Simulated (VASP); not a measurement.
**SrLi2SnS4: excitons from the Bethe-Salpeter equation**

Wanted: the lowest vertical excitons of SrLi2SnS4 and its absorption. The cell has space group I-42m. The start is a cell from a database of measured crystal structures.

Main program and level: VASP 6.6.1; PBE; plane waves and PAW (Sn_d, Sr_sv, S, Li_sv), in the first sound run; inputs show where later runs differ.

### 1. Starting point

Symmetry: I-42m, No. 121, tetragonal system. Conventional cell: a = 6.659 Å, b = 6.659 Å, c = 7.918 Å, α = 90.00°, β = 90.00°, γ = 90.00°. Sn has 4 S at 2.37 Å nearest. Nearest to Sr lie 8 S at 3.08 to 3.25 Å. Nearest to S lie 1 Sn at 2.37 Å and 2 Li at 2.47 Å and 2 Sr at 3.08 to 3.25 Å. Nearest to Li lie 4 S at 2.47 Å. Farther neighbours and most contacts between anions are not listed.

Structure file:

```cif
data_structure
_symmetry_space_group_name_H-M 'I-42m'
_symmetry_Int_Tables_number 121
_cell_length_a 6.6590
_cell_length_b 6.6590
_cell_length_c 7.9180
_cell_angle_alpha 90.000
_cell_angle_beta 90.000
_cell_angle_gamma 90.000
_cell_volume 351.10
loop_
_atom_site_label
_atom_site_type_symbol
_atom_site_symmetry_multiplicity
_atom_site_Wyckoff_symbol
_atom_site_fract_x
_atom_site_fract_y
_atom_site_fract_z
_atom_site_occupancy
Sn1 Sn 2 a 0.00000 0.00000 0.00000 1
Sr1 Sr 2 b 0.00000 0.00000 0.50000 1
S1 S 8 i 0.20660 0.20660 0.82866 1
Li1 Li 4 d 0.50000 0.00000 0.25000 1
```

### 2. Relaxation

The atoms are relaxed first inside the given cell, which is kept (ISIF = 2), since band edges depend on the positions.

INCAR

```
SYSTEM = SrLi2SnS4
PREC = Accurate
ENCUT = 650
EDIFF = 1E-06
NELM = 100
ISMEAR = 0
SIGMA = 0.05
LREAL = .FALSE.
ALGO = Normal
GGA = PE
NBANDS = 35
LWAVE = .FALSE.
LCHARG = .FALSE.
KPAR = 8
IBRION = 2
NSW = 60
ISIF = 2
EDIFFG = -0.01
```

POSCAR

```
SrLi2SnS4
1.0
   -3.3295000000      3.3295000000      3.9590000000
    3.3295000000     -3.3295000000      3.9590000000
    3.3295000000      3.3295000000     -3.9590000000
Sn Sr S Li
1 1 4 2
Direct
    0.0000000000      0.0000000000      0.0000000000
    0.5000000000      0.5000000000      0.0000000000
    0.0352600000      0.0352600000      0.4132000000
    0.9647400000      0.3779400000      0.0000000000
    0.6220600000      0.6220600000      0.5868000000
    0.3779400000      0.9647400000      0.0000000000
    0.2500000000      0.7500000000      0.5000000000
    0.7500000000      0.2500000000      0.5000000000
```

KPOINTS

```
Automatic mesh
0
Gamma
5 5 5
0 0 0
```

Potentials, in the order of the species: Sn_d, Sr_sv, S and Li_sv (PBE family, release 64).

Command:

```console
> mpirun -np 8 vasp_std
```

What it wrote:

```text
[banner, memory and clock lines left out]
running    8 mpi-ranks, on    1 nodes
 distrk:  each k-point on    1 cores,    8 groups
 distr:  one band on    1 cores,    1 groups

 POSCAR found type information on POSCAR SnSrS Li
 POSCAR found :  4 types and       8 ions
|                                                                             |
|           W    W    AA    RRRRR   N    N  II  N    N   GGGG   !!!           |
|           W    W   A  A   R    R  NN   N  II  NN   N  G    G  !!!           |
|           W    W  A    A  R    R  N N  N  II  N N  N  G       !!!           |
|           W WW W  AAAAAA  RRRRR   N  N N  II  N  N N  G  GGG   !            |
|           WW  WW  A    A  R   R   N   NN  II  N   NN  G    G                |
|           W    W  A    A  R    R  N    N  II  N    N   GGGG   !!!           |
|                                                                             |
|     For optimal performance we recommend to set                             |
|       NCORE = 2 up to number-of-cores-per-socket                            |
|     NCORE specifies how many cores store one orbital (NPAR=cpu/NCORE).      |
|     This setting can greatly improve the performance of VASP for DFT.       |
|     The default, NCORE=1 might be grossly inefficient on modern             |
|     multi-core architectures or massively parallel machines. Do your        |
|     Unfortunately you need to use the default for GW and RPA                |
|     calculations (for HF NCORE is supported but not extensively tested      |
|     yet).                                                                   |
|                                                                             |

 LDA part: xc-table for (Slater+PW92), standard interpolation
 POSCAR, INCAR and KPOINTS ok, starting setup
 FFT: planning ... GRIDC
 FFT: planning ... GRID_SOFT
 FFT: planning ... GRID
 WAVECAR not read
 entering main loop
       N       E                     dE             d eps       ncg     rms          rms(c)
DAV:   1     0.535694175384E+03    0.53569E+03   -0.27039E+04  1260   0.187E+03
DAV:   2     0.475935965020E+02   -0.48810E+03   -0.47144E+03  1340   0.467E+02
DAV:   3    -0.275201309558E+02   -0.75114E+02   -0.73077E+02  1490   0.154E+02
DAV:   4    -0.366327683967E+02   -0.91126E+01   -0.90813E+01  2160   0.427E+01
DAV:   5    -0.372301244089E+02   -0.59736E+00   -0.59632E+00  2008   0.102E+01    0.162E+01
DAV:   6    -0.356746312080E+02    0.15555E+01   -0.36633E+00  2064   0.140E+01    0.114E+01
DAV:   7    -0.356015167477E+02    0.73114E-01   -0.11833E+00  1856   0.501E+00    0.452E+00
DAV:   8    -0.356082804686E+02   -0.67637E-02   -0.17013E-01  1829   0.268E+00    0.565E-01
DAV:   9    -0.356105588975E+02   -0.22784E-02   -0.11949E-02  1808   0.808E-01    0.212E-01
DAV:  10    -0.356118775012E+02   -0.13186E-02   -0.17586E-03  1674   0.202E-01    0.100E-01
DAV:  11    -0.356123808887E+02   -0.50339E-03   -0.54736E-04  1720   0.114E-01    0.260E-02
DAV:  12    -0.356124074289E+02   -0.26540E-04   -0.53161E-05  1957   0.293E-02    0.125E-02
DAV:  13    -0.356124204507E+02   -0.13022E-04   -0.19218E-05  1424   0.214E-02    0.604E-03
DAV:  14    -0.356124202142E+02    0.23644E-06   -0.14981E-06  1293   0.525E-03
   1 F= -.35612420E+02 E0= -.35612420E+02  d E =-.356124E+02
 curvature:   0.00 expect dE= 0.000E+00 dE for cont linesearch  0.000E+00
 trial: gam= 0.00000 g(F)=  0.407E-01 g(S)=  0.000E+00 ort = 0.000E+00 (trialstep = 0.100E+01)
 search vector abs. value=  0.407E-01
 bond charge predicted
       N       E                     dE             d eps       ncg     rms          rms(c)
DAV:   1    -0.356297224789E+02   -0.17302E-01   -0.20839E+00  1362   0.483E+00    0.924E-01
DAV:   2    -0.356402851905E+02   -0.10563E-01   -0.11936E-01  1760   0.161E+00    0.291E-01
DAV:   3    -0.356393354272E+02    0.94976E-03   -0.23881E-03  1933   0.260E-01    0.210E-01
DAV:   4    -0.356391635352E+02    0.17189E-03   -0.12382E-03  1688   0.123E-01    0.624E-02
DAV:   5    -0.356391706553E+02   -0.71201E-05   -0.10649E-04  1928   0.458E-02    0.393E-02
DAV:   6    -0.356391713872E+02   -0.73191E-06   -0.83472E-06  1744   0.110E-02
   2 F= -.35639171E+02 E0= -.35639171E+02  d E =-.267512E-01
[...]
3 F= -.35642586E+02 E0= -.35642586E+02  d E =-.301655E-01
[...]
4 F= -.35642580E+02 E0= -.35642580E+02  d E =-.301598E-01
[...]
5 F= -.35642635E+02 E0= -.35642635E+02  d E =-.545417E-04
 ZBRENT: can't locate minimum, use default step
 trial-energy change:   -0.000055  1 .order   -0.000054   -0.000059   -0.000049
 step:   4.4335(harm=  6.1001)  dis= 0.00297  next Energy=   -35.642743 (dE=-0.163E-03)
 bond charge predicted
       N       E                     dE             d eps       ncg     rms          rms(c)
DAV:   1    -0.356425993354E+02    0.35932E-04   -0.31437E-02  1322   0.554E-01    0.918E-02
DAV:   2    -0.356427446141E+02   -0.14528E-03   -0.16409E-03  1520   0.156E-01    0.430E-02
DAV:   3    -0.356427389531E+02    0.56610E-05   -0.42409E-05  1760   0.304E-02    0.327E-02
DAV:   4    -0.356427335060E+02    0.54471E-05   -0.29433E-05  1376   0.200E-02    0.115E-02
DAV:   5    -0.356427338327E+02   -0.32662E-06   -0.48937E-06  1298   0.962E-03
   6 F= -.35642734E+02 E0= -.35642734E+02  d E =-.153783E-03
 curvature:  -2.76 expect dE=-0.338E-04 dE for cont linesearch -0.129E-04
 trial: gam=-0.18847 g(F)=  0.123E-04 g(S)=  0.000E+00 ort = 0.160E-04 (trialstep = 0.177E+01)
 search vector abs. value=  0.819E-05
 reached required accuracy - stopping structural energy minimisation
```

It took 1.9 min on 8 MPI ranks of Intel Xeon 6975P-C (Granite Rapids), shared host; peak memory 4.5 GiB; 15 min of CPU time.

Lines that name or quote the potential files are left out of all logs, and their timing lines are given in words.

Parts of OUTCAR (step 2):

```text
ion  position               nearest neighbor table
   1  0.000  0.000  0.000-   3 2.37   5 2.37   4 2.37   6 2.37   2 3.96   2 3.96
   2  0.500  0.500  0.000-   5 3.08   4 3.08   6 3.08   3 3.08   3 3.25   5 3.25   6 3.25   4 3.25
                             1 3.96   1 3.96
   3  0.035  0.035  0.413-   1 2.37   7 2.47   8 2.47   2 3.08   2 3.25
   4  0.965  0.378  0.000-   1 2.37   8 2.47   7 2.47   2 3.08   2 3.25
   5  0.622  0.622  0.587-   1 2.37   7 2.47   8 2.47   2 3.08   2 3.25
   6  0.378  0.965  0.000-   1 2.37   7 2.47   8 2.47   2 3.08   2 3.25
   7  0.250  0.750  0.500-   3 2.47   6 2.47   5 2.47   4 2.47
   8  0.750  0.250  0.500-   3 2.47   4 2.47   5 2.47   6 2.47

  LATTYP: Found a body centered tetragonal cell.
 ALAT       =     6.6590000000
 C/A-ratio  =     1.1890674275

 Subroutine GETGRP returns: Found  8 space group operations
 (whereof  8 operations were pure point group operations)

The static configuration has the point symmetry D_2d.

 Found     18 irreducible k-points:

   k-points           NKPTS =     18   k-points in BZ     NKDIM =     18   number of bands    NBANDS=     35

   dimension x,y,z NGX =    54 NGY =   54 NGZ =   54
   dimension x,y,z NGXF=   108 NGYF=  108 NGZF=  108

   ENCUT  =  650.0 eV  47.77 Ry    6.91 a.u.  12.79 12.79 12.79*2*pi/ulx,y,z

   NELECT =      54.0000    total number of electrons

 k-points in reciprocal lattice and weights: Automatic mesh
   0.00000000  0.00000000  0.00000000       0.008
   0.20000000  0.00000000  0.00000000       0.064
   0.40000000  0.00000000 -0.00000000       0.064
   0.20000000  0.20000000  0.00000000       0.064
   0.40000000  0.20000000  0.00000000       0.128
  -0.40000000  0.20000000  0.00000000       0.128
  -0.20000000  0.20000000  0.00000000       0.032
   0.40000000  0.40000000 -0.00000000       0.064
  -0.40000000  0.40000000  0.00000000       0.032
[...]
-0.40000000  0.40000000  0.40000000       0.032
  -0.40000000 -0.40000000  0.40000000       0.016

 average (electrostatic) potential at core
       1-103.5998       2 -37.1892       3 -87.1623       4 -87.1623       5 -87.1623
       6 -87.1623       7 -60.7363       8 -60.7363

 E-fermi :   3.0964

 k-point     1 :       0.0000    0.0000    0.0000
  band No.  band energies     occupation
    ...
     23       1.9640      2.00000
     24       1.9880      2.00000
     25       2.3916      2.00000
     26       2.5290      2.00000
     27       2.5290      2.00000
     28       5.4090      0.00000
     29       6.7995      0.00000
     30       7.4690      0.00000
     31       7.9689      0.00000
     32       8.2377      0.00000
    ...

 k-point     2 :       0.2000    0.0000    0.0000
  band No.  band energies     occupation
    ...
     23       1.8004      2.00000
     24       1.9105      2.00000
     25       2.2172      2.00000
     26       2.4513      2.00000
     27       2.4664      2.00000
     28       5.6157      0.00000
     29       6.8894      0.00000
     30       7.3304      0.00000
     31       7.7655      0.00000
     32       8.1659      0.00000
    ...

 k-point     3 :       0.4000    0.0000   -0.0000
  band No.  band energies     occupation
    ...
     23       1.6038      2.00000
     24       1.6360      2.00000
     25       2.1146      2.00000
     26       2.2908      2.00000
     27       2.4179      2.00000
     28       5.6449      0.00000
     29       6.8204      0.00000
     30       7.5866      0.00000
     31       7.7768      0.00000
     32       7.9819      0.00000
    ...

  Total        1.4997690      1.4997690      1.5837245      0.0000000      0.0000000      0.0000000
  in kB       13.6877302     13.6877302     14.4539547      0.0000000      0.0000000      0.0000000
  external PRESSURE =      13.9431384 kB  Pullay stress =       0.0000000 kB

  energy-cutoff  :      650.00
  volume of cell :      175.55
      direct lattice vectors                 reciprocal lattice vectors
    -3.329500000  3.329500000  3.959000000     0.000000000  0.150172699  0.126294519
     3.329500000 -3.329500000  3.959000000     0.150172699  0.000000000  0.126294519
     3.329500000  3.329500000 -3.959000000     0.150172699  0.150172699  0.000000000

 POSITION                                       TOTAL-FORCE (eV/Angst)
 -----------------------------------------------------------------------------------
      0.00000      0.00000      0.00000        -0.000000     -0.000000     -0.000000
      0.00000      0.00000      3.95900         0.000000      0.000000     -0.000000
      1.39375      1.39375     -1.37997        -0.005627     -0.005627     -0.000560
     -1.93575      1.93575      5.33897        -0.005627      0.005627      0.000560
      1.93575      1.93575      2.57903         0.005627      0.005627     -0.000560
      5.26525      1.39375      1.37997         0.005627     -0.005627      0.000560
      3.32950     -0.00000      1.97950        -0.000000      0.000000     -0.000000
     -0.00000      3.32950      1.97950         0.000000      0.000000      0.000000
 -----------------------------------------------------------------------------------
    total drift:                                0.000000      0.000000      0.000000

  FREE ENERGIE OF THE ION-ELECTRON SYSTEM (eV)
  ---------------------------------------------------
  free  energy   TOTEN  =       -35.6427338327 eV

  energy  without entropy=      -35.6427338327  energy(sigma->0) =      -35.64273383

 reached required accuracy - stopping structural energy minimisation

[... 3 further parts left out ...]
```

The run keeps the 8 symmetry operations of its start, so it cannot find a distortion of lower symmetry.

Step by step:

```csv
step,energy less that of the first step (eV),largest force (eV/Å)
1,0.0000,0.4594
2,-0.0268,0.1490
3,-0.0302,0.0167
4,-0.0302,0.0178
5,-0.0302,0.0150
6,-0.0303,0.0080
```

The atoms that moved most (Å):

```csv
atom,dx,dy,dz,length
S4,0.018,-0.018,0.023,0.035
S6,-0.018,0.018,0.023,0.035
S3,0.018,0.018,-0.023,0.035
S5,-0.018,-0.018,-0.023,0.035
```

Final coordinates:

```
Sn Sr S Li
1.0
    -3.32950    3.32950    3.95900
     3.32950   -3.32950    3.95900
     3.32950    3.32950   -3.95900
Sn Sr S Li
1 1 4 2
Direct
  0.00000 0.00000 0.00000
  0.50000 0.50000 0.00000
  0.03502 0.03502 0.41861
  0.96498 0.38359 0.00000
  0.61641 0.61641 0.58139
  0.38359 0.96498 0.00000
  0.25000 0.75000 0.50000
  0.75000 0.25000 0.50000
```

This step gave:

```
free energy (TOTEN) : -35.64 eV
Fermi energy        : 3.096 eV
pressure            : 1.394 GPa
```

At PBE, with these data sets, the largest force is down to 0.0080 eV/Å.

(Continued in part 2 of 4.)

[Lines on the potential files, build, host, timing and source positions are cut from VASP's logs without a mark.]

[Logs are printed without paths, hosts, clocks, repeated set-up lines and the standing remarks that a program may print on its own settings, such as how far it seeks lower states.]

[Hosts, paths, dates, database ids (printed as entryN), source tags and the programs' standing remarks are cut or masked in the printed files.]

[Pressures printed for these runs are not shown converged in the cutoff: they can be off by several GPa and have the wrong sign.]

[In band tables of VASP the shares of atoms and orbitals are scaled to a sum of 1 inside the atoms' spheres.]
